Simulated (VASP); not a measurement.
Input:

```
PbI2
1.0
    2.22963     1.28728     6.86409
   -2.22963     1.28728     6.86409
    0.00000    -2.57455     6.86409
Pb I
1 2
Direct
  0.00000   0.00000   0.00000
  0.75764   0.75764   0.75764
  0.24236   0.24236   0.24236
```

Method: LDA (Ceperley-Alder, Perdew-Zunger), VASP's LDA PAW potentials (set 64) (plane waves; VASP). Numerical set-up: 400 eV cut-off, Gaussian smearing of 0.050 eV, potentials Pb_d I.

Unless said otherwise, spin-orbit coupling is left out, though it shifts the bands of the heavy elements here.

### Question
Predict the band gap (along the path) with the smallest direct gap where there is one.

### Answer

The band gap (along the path) is 1.92 eV and the smallest direct gap (along the path) comes out as 1.92 eV.

Only differences to runs with the same potentials and settings are physical.

The structure comes from a computed database's PbI2 entry (R-3m); how it stands against other phases isn't given here. It was relaxed first, which changed the volume by -13 %.
